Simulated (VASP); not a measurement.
# Al2Cu (Khatyrkite): Al into a neighbouring Al vacancy

Aim: the barrier for one hop in Al2Cu (Khatyrkite): Al into a neighbouring Al vacancy. The start is a cell from a database of measured crystal structures.

Main program and level: VASP 6.6.1; LDA; plane waves and PAW (Cu, Al).

**1. The host crystal**

It takes space group I4/mcm (No. 140, tetragonal). The conventional cell has a = 6.067 Å, b = 6.067 Å, c = 4.877 Å, α = 90.00°, β = 90.00°, γ = 90.00°. Nearest to Cu lie 2 Cu at 2.44 Å and 8 Al at 2.59 Å. Nearest to Al lie 4 Cu at 2.59 Å and 1 Al at 2.71 Å. Farther neighbours are not listed.

Coordinates:

```cif
data_structure
_symmetry_space_group_name_H-M 'I4/mcm'
_symmetry_Int_Tables_number 140
_cell_length_a 6.0670
_cell_length_b 6.0670
_cell_length_c 4.8770
_cell_angle_alpha 90.000
_cell_angle_beta 90.000
_cell_angle_gamma 90.000
_cell_volume 179.52
loop_
_atom_site_label
_atom_site_type_symbol
_atom_site_symmetry_multiplicity
_atom_site_Wyckoff_symbol
_atom_site_fract_x
_atom_site_fract_y
_atom_site_fract_z
_atom_site_occupancy
Cu1 Cu 4 a 0.00000 0.00000 0.75000 1
Al1 Al 8 h 0.15810 0.34190 0.50000 1
```

**2. Relax the host**

The later steps need the crystal at this functional's own lattice; a raised cutoff keeps the stress reliable while the cell changes.

The input, INCAR:

```
SYSTEM = Al2Cu
PREC = Accurate
ENCUT = 390
EDIFF = 1E-06
NELM = 120
ISMEAR = 1
SIGMA = 0.15
LREAL = .FALSE.
ALGO = Normal
GGA = CA
NBANDS = 23
LASPH = .TRUE.
LORBIT = 11
LWAVE = .FALSE.
LCHARG = .FALSE.
KPAR = 3
IBRION = 2
NSW = 40
ISIF = 3
EDIFFG = -0.02
POTIM = 0.4
```

The input, POSCAR:

```
Al2Cu
1.0
   -3.0335000000      3.0335000000      2.4385000000
    3.0335000000     -3.0335000000      2.4385000000
    3.0335000000      3.0335000000     -2.4385000000
Cu Al
2 4
Direct
    0.2500000000      0.2500000000      0.0000000000
    0.7500000000      0.7500000000      0.0000000000
    0.3419000000      0.1581000000      0.5000000000
    0.8419000000      0.3419000000      0.1838000000
    0.6581000000      0.8419000000      0.5000000000
    0.1581000000      0.6581000000      0.8162000000
```

The input, KPOINTS:

```
Automatic mesh
0
Gamma
6 6 6
0 0 0
```

Potentials, in the order of the species: Cu and Al (LDA family, release 64).

The run is started by

```console
$ mpirun -np 3 vasp_std
```

The log of the run:

```text
[banner, memory and clock lines left out]
running    3 mpi-ranks, on    1 nodes
 distrk:  each k-point on    1 cores,    3 groups
 distr:  one band on    1 cores,    1 groups

 POSCAR found type information on POSCAR CuAl
 POSCAR found :  2 types and       6 ions
 LDA part: xc-table for (Slater(with rela. corr.)+CA(PZ))
 , standard interpolation
 POSCAR, INCAR and KPOINTS ok, starting setup
 FFT: planning ... GRIDC
 FFT: planning ... GRID_SOFT
 FFT: planning ... GRID
 WAVECAR not read
 entering main loop
       N       E                     dE             d eps       ncg     rms          rms(c)
DAV:   1     0.165489691947E+03    0.16549E+03   -0.11508E+04  1380   0.134E+03
DAV:   2    -0.217997295587E+02   -0.18729E+03   -0.17846E+03  1380   0.286E+02
DAV:   3    -0.316103658543E+02   -0.98106E+01   -0.92174E+01  2001   0.866E+01
DAV:   4    -0.318345822460E+02   -0.22422E+00   -0.22388E+00  1973   0.112E+01
DAV:   5    -0.318398791281E+02   -0.52969E-02   -0.52957E-02  1957   0.154E+00    0.209E+01
DAV:   6    -0.369546817479E+02   -0.51148E+01   -0.13121E+02  1686   0.309E+02    0.177E+01
DAV:   7    -0.277292916111E+02    0.92254E+01   -0.31769E+01  1715   0.122E+02    0.443E+00
DAV:   8    -0.272564541524E+02    0.47284E+00   -0.34196E+00  2183   0.394E+01    0.110E+00
DAV:   9    -0.272391640701E+02    0.17290E-01   -0.19229E-01  1767   0.295E+00    0.500E-01
DAV:  10    -0.272391119287E+02    0.52141E-04   -0.10631E-02  2247   0.113E+00    0.471E-01
DAV:  11    -0.272374097175E+02    0.17022E-02   -0.11103E-03  2166   0.818E-01    0.337E-01
DAV:  12    -0.272351950871E+02    0.22146E-02   -0.99921E-03  2216   0.267E+00    0.397E-02
DAV:  13    -0.272352491225E+02   -0.54035E-04   -0.69965E-04  1590   0.215E-01    0.360E-02
DAV:  14    -0.272352384190E+02    0.10704E-04   -0.33096E-05  2297   0.100E-01    0.211E-02
DAV:  15    -0.272352333266E+02    0.50923E-05   -0.14348E-05  2154   0.982E-02    0.352E-03
DAV:  16    -0.272352332295E+02    0.97120E-07   -0.14408E-06  1041   0.343E-02
   1 F= -.27235233E+02 E0= -.27233606E+02  d E =-.272352E+02
 curvature:   0.00 expect dE= 0.000E+00 dE for cont linesearch  0.000E+00
 trial: gam= 0.00000 g(F)=  0.213E-02 g(S)=  0.256E+00 ort = 0.000E+00 (trialstep = 0.100E+01)
 search vector abs. value=  0.258E+00
 bond charge predicted
       N       E                     dE             d eps       ncg     rms          rms(c)
DAV:   1    -0.309054684958E+02   -0.36702E+01   -0.38696E+01  1633   0.144E+02    0.181E+01
DAV:   2    -0.336099626722E+02   -0.27045E+01   -0.82424E+01  1670   0.253E+02    0.139E+01
DAV:   3    -0.275113949978E+02    0.60986E+01   -0.20087E+01  1694   0.115E+02    0.264E+00
DAV:   4    -0.274015766842E+02    0.10982E+00   -0.15457E+00  2194   0.182E+01    0.120E+00
DAV:   5    -0.273599915162E+02    0.41585E-01   -0.18371E-01  2188   0.789E+00    0.617E-01
DAV:   6    -0.273559556142E+02    0.40359E-02   -0.23993E-02  2224   0.385E+00    0.161E-01
DAV:   7    -0.273566877685E+02   -0.73215E-03   -0.23411E-03  1891   0.135E+00    0.174E-01
DAV:   8    -0.273560496983E+02    0.63807E-03   -0.14708E-03  2082   0.109E+00    0.521E-02
DAV:   9    -0.273560474512E+02    0.22472E-05   -0.13306E-04  2111   0.769E-02    0.303E-02
DAV:  10    -0.273560404252E+02    0.70260E-05   -0.91641E-06  2125   0.818E-02    0.139E-02
DAV:  11    -0.273560385134E+02    0.19118E-05   -0.32962E-06  1391   0.452E-02    0.376E-03
DAV:  12    -0.273560385414E+02   -0.27937E-07   -0.26880E-06  1190   0.118E-02
   2 F= -.27356039E+02 E0= -.27354526E+02  d E =-.120805E+00
[...]
3 F= -.27357157E+02 E0= -.27355690E+02  d E =-.121923E+00
[...]
4 F= -.27357112E+02 E0= -.27355655E+02  d E =-.121879E+00
[...]
5 F= -.27359543E+02 E0= -.27358439E+02  d E =-.243012E-02
[...]
6 F= -.27360391E+02 E0= -.27359620E+02  d E =-.327877E-02
[...]
7 F= -.27360988E+02 E0= -.27360199E+02  d E =-.596737E-03
 trial-energy change:   -0.000597  1 .order   -0.000589   -0.000794   -0.000384
 step:   2.0923(harm=  2.2848)  dis= 0.00399  next Energy=   -27.361140 (dE=-0.749E-03)
 bond charge predicted
       N       E                     dE             d eps       ncg     rms          rms(c)
DAV:   1    -0.273612715367E+02   -0.28346E-03   -0.50547E-03  1910   0.950E-01    0.899E-02
DAV:   2    -0.273612525229E+02    0.19014E-04   -0.13513E-03  1870   0.104E+00    0.590E-02
DAV:   3    -0.273611623390E+02    0.90184E-04   -0.43049E-04  1857   0.610E-01    0.203E-02
DAV:   4    -0.273611567284E+02    0.56107E-05   -0.28991E-05  1928   0.543E-02    0.726E-03
DAV:   5    -0.273611558695E+02    0.85893E-06   -0.36655E-06  1467   0.479E-02
   8 F= -.27361156E+02 E0= -.27360350E+02  d E =-.764699E-03
 curvature:  -1.28 expect dE=-0.679E-04 dE for cont linesearch -0.143E-05
 trial: gam= 0.05514 g(F)=  0.368E-05 g(S)=  0.493E-04 ort = 0.294E-04 (trialstep = 0.136E+01)
 search vector abs. value=  0.586E-04
 reached required accuracy - stopping structural energy minimisation
```

Wall time 70 s (3 MPI ranks of AMD EPYC 7R32 (Zen 2), shared host); peak memory 0.49 GiB.

The logs omit lines about the potential files and the build; timing stands in the text.

From OUTCAR (step 2):

```text
ion  position               nearest neighbor table
   1  0.250  0.250  0.000-   2 2.44   2 2.44   6 2.59   4 2.59   6 2.59   4 2.59   3 2.59   3 2.59
                             5 2.59   5 2.59
   2  0.750  0.750  0.000-   1 2.44   1 2.44   6 2.59   4 2.59   6 2.59   4 2.59   5 2.59   5 2.59
                             3 2.59   3 2.59
   3  0.342  0.158  0.500-   1 2.59   1 2.59   2 2.59   2 2.59   5 2.71   5 2.90   5 2.90   6 3.10
                             4 3.10   6 3.10   4 3.10   6 3.23   4 3.23   4 3.23   6 3.23
   4  0.842  0.342  0.184-   1 2.59   2 2.59   2 2.59   1 2.59   6 2.71   6 2.90   6 2.90   3 3.10
                             5 3.10   3 3.10   5 3.10   3 3.23   5 3.23   3 3.23   5 3.23
   5  0.658  0.842  0.500-   2 2.59   2 2.59   1 2.59   1 2.59   3 2.71   3 2.90   3 2.90   6 3.10
                             4 3.10   6 3.10   4 3.10   6 3.23   4 3.23   6 3.23   4 3.23
   6  0.158  0.658  0.816-   1 2.59   2 2.59   2 2.59   1 2.59   4 2.71   4 2.90   4 2.90   3 3.10
                             5 3.10   5 3.10   3 3.10   3 3.23   5 3.23   3 3.23   5 3.23

  LATTYP: Found a body centered tetragonal cell.
 ALAT       =     6.0670000000
 C/A-ratio  =     0.8038569309

 Subroutine GETGRP returns: Found 16 space group operations
 (whereof  8 operations were pure point group operations)

The static configuration has the point symmetry C_4h.
 The point group associated with its full space group is D_4h.

 Found     30 irreducible k-points:

   k-points           NKPTS =     30   k-points in BZ     NKDIM =     30   number of bands    NBANDS=     23

   dimension x,y,z NGX =    32 NGY =   32 NGZ =   32
   dimension x,y,z NGXF=    64 NGYF=   64 NGZF=   64

   ENCUT  =  390.0 eV  28.66 Ry    5.35 a.u.   7.95  7.95  7.95*2*pi/ulx,y,z

   NELECT =      34.0000    total number of electrons

 k-points in reciprocal lattice and weights: Automatic mesh
   0.00000000  0.00000000  0.00000000       0.005
   0.16666667 -0.00000000  0.00000000       0.037
   0.33333333 -0.00000000  0.00000000       0.037
   0.50000000 -0.00000000  0.00000000       0.019
   0.16666667  0.16666667  0.00000000       0.037
   0.33333333  0.16666667  0.00000000       0.074
   0.50000000  0.16666667  0.00000000       0.074
  -0.33333333  0.16666667 -0.00000000       0.074
  -0.16666667  0.16666667  0.00000000       0.019
[...]
-0.33333333 -0.33333333  0.33333333       0.009
   0.50000000  0.50000000  0.50000000       0.005

 average (electrostatic) potential at core
       1 -64.8201       2 -64.8201       3 -70.0911       4 -70.0911       5 -70.0911
       6 -70.0911

 E-fermi :   8.3023

 k-point     1 :       0.0000    0.0000    0.0000
  band No.  band energies     occupation
    ...
     15       6.8505      2.00000
     16       7.0867      2.00000
     17       7.0867      2.00000
     18       7.5614      2.00000
     19       8.2070      1.87004
     20       8.5269     -0.05553
     21       9.9363     -0.00000
     22       9.9363     -0.00000
     23       9.9923     -0.00000

 k-point     2 :       0.1667   -0.0000    0.0000
  band No.  band energies     occupation
    ...
     14       5.5826      2.00000
     15       6.3373      2.00000
     16       6.5360      2.00000
     17       7.4971      2.00000
     18       7.5795      2.00000
     19       8.5775     -0.02623
     20       9.8862     -0.00000
     21      10.9251     -0.00000
     22      11.0416     -0.00000
     23      12.2446      0.00000

 k-point     3 :       0.3333   -0.0000    0.0000
  band No.  band energies     occupation
    ...
     13       5.1644      2.00000
     14       5.5262      2.00000
     15       5.6560      2.00000
     16       5.9375      2.00000
     17       7.9825      2.01021
     18       9.0620     -0.00000
     19      10.2980     -0.00000
     20      11.1270     -0.00000
     21      11.1943     -0.00000
     22      13.4511      0.00000
    ...

  Total        0.0510884      0.0510884      0.0494416      0.0000000     -0.0000000      0.0000000
  in kB        0.9714188      0.9714188      0.9401055      0.0000000     -0.0000000      0.0000000
  external PRESSURE =       0.9609810 kB  Pullay stress =       0.0000000 kB

  energy-cutoff  :      390.00
  volume of cell :       84.26
      direct lattice vectors                 reciprocal lattice vectors
    -2.954773916  2.954773916  2.412780698     0.000000000  0.169217684  0.207229774
     2.954773916 -2.954773916  2.412780698     0.169217684  0.000000000  0.207229774
     2.954773916  2.954773916 -2.412780698     0.169217684  0.169217684  0.000000000

 POSITION                                       TOTAL-FORCE (eV/Angst)
 -----------------------------------------------------------------------------------
      0.00000      0.00000      1.20639        -0.000000      0.000000      0.000000
      0.00000      0.00000      3.61917        -0.000000     -0.000000      0.000000
      0.94512      2.00965      0.00000         0.003454     -0.003454      0.000000
     -0.94512      2.00965      2.41278        -0.003454     -0.003454      0.000000
      2.00965      0.94512      2.41278        -0.003454      0.003454      0.000000
      3.89990      0.94512     -0.00000         0.003454      0.003454     -0.000000
 -----------------------------------------------------------------------------------
    total drift:                               -0.000000     -0.000000      0.000000

  FREE ENERGIE OF THE ION-ELECTRON SYSTEM (eV)
  ---------------------------------------------------
  free  energy   TOTEN  =       -27.3611558695 eV

  energy  without entropy=      -27.3587395963  energy(sigma->0) =      -27.36035045

 reached required accuracy - stopping structural energy minimisation

 total charge
# of ion       s       p       d       tot
------------------------------------------
    1        0.525   0.572   9.135  10.232
    2        0.525   0.572   9.135  10.232
    3        0.428   0.366   0.000   0.795
    4        0.428   0.366   0.000   0.795
    5        0.428   0.366   0.000   0.795
    6        0.428   0.366   0.000   0.795
--------------------------------------------------
tot          2.764   2.609  18.270  23.643

[... 3 further parts left out ...]
```

CONTCAR:

```
Al2Cu
   1.00000000000000
    -2.9547739158570829    2.9547739158570829    2.4127806984707139
     2.9547739158570829   -2.9547739158570829    2.4127806984707139
     2.9547739158570829    2.9547739158570829   -2.4127806984707139
  Cu              Al
     2     4
Direct
     0.2500000000000000    0.2500000000000000    0.0000000000000000
     0.7500000000000000    0.7500000000000000    0.0000000000000000
     0.3400685764314443    0.1599314235685557    0.5000000000000000
     0.8400685764314443    0.3400685764314443    0.1801371528628815
     0.6599314235685557    0.8400685764314443    0.5000000000000000
     0.1599314235685557    0.6599314235685557    0.8198628471371185
```

The k-mesh is coarse for a metal. The run keeps the 16 symmetry operations of its start, so it cannot find a distortion of lower symmetry.

Step by step:

```csv
step,energy less that of the first step (eV),largest force (eV/Å),pressure (GPa),volume (Å³)
1,0.0000,0.1173,-6.43,89.76
2,-0.1208,0.0704,0.83,83.66
3,-0.1219,0.0746,0.20,84.16
4,-0.1219,0.0758,-0.02,84.26
5,-0.1243,0.0670,0.00,84.30
6,-0.1252,0.0572,-0.05,84.34
7,-0.1258,0.0276,-0.04,84.30
8,-0.1259,0.0049,0.10,84.26
```

```csv
"conventional cell, symmetrised",before,after,change
a (Å),6.067,5.910,-2.6 %
b (Å),6.067,5.910,-2.6 %
c (Å),4.877,4.826,-1.1 %
volume (Å³/atom),14.96,14.04,-6.1 %
```

The atoms that moved most (Å, as changes of fractional coordinates times the final cell):

```csv
atom,dx,dy,dz,length
Al4,-0.011,-0.011,0.000,0.015
Al6,0.011,0.011,0.000,0.015
Al5,-0.011,0.011,0.000,0.015
Al3,0.011,-0.011,0.000,0.015
```

Final coordinates:

```
Cu Al
1.0
    -2.95477    2.95477    2.41278
     2.95477   -2.95477    2.41278
     2.95477    2.95477   -2.41278
Cu Al
2 4
Cartesian
  0.0000 0.0000 1.2064
  0.0000 0.0000 3.6192
  0.9451 2.0097 0.0000
  -0.9451 2.0097 2.4128
  2.0097 0.9451 2.4128
  3.8999 0.9451 0.0000
```

This step gave:

```
electronic cycles       : 64
electrons               : 34
free energy (TOTEN)     : -27.36 eV
energy at zero smearing : -27.36 eV
Fermi energy            : 8.302 eV
metallic                : yes
```

The run ended after 8 ionic steps, 0.126 eV below its first step, once forces and stress met EDIFFG = -0.02.

(Continued in part 2 of 5.)

[Lines on the potential files, build, host, timing and source positions are cut from VASP's logs without a mark.]

[Logs are printed without paths, hosts, clocks, repeated set-up lines and the standing remarks that a program may print on its own settings, such as how far it seeks lower states.]

[Hosts, paths, dates, database ids (printed as entryN), source tags and the programs' standing remarks are cut or masked in the printed files.]

[Runs that stopped without an error message from VASP are left out.]
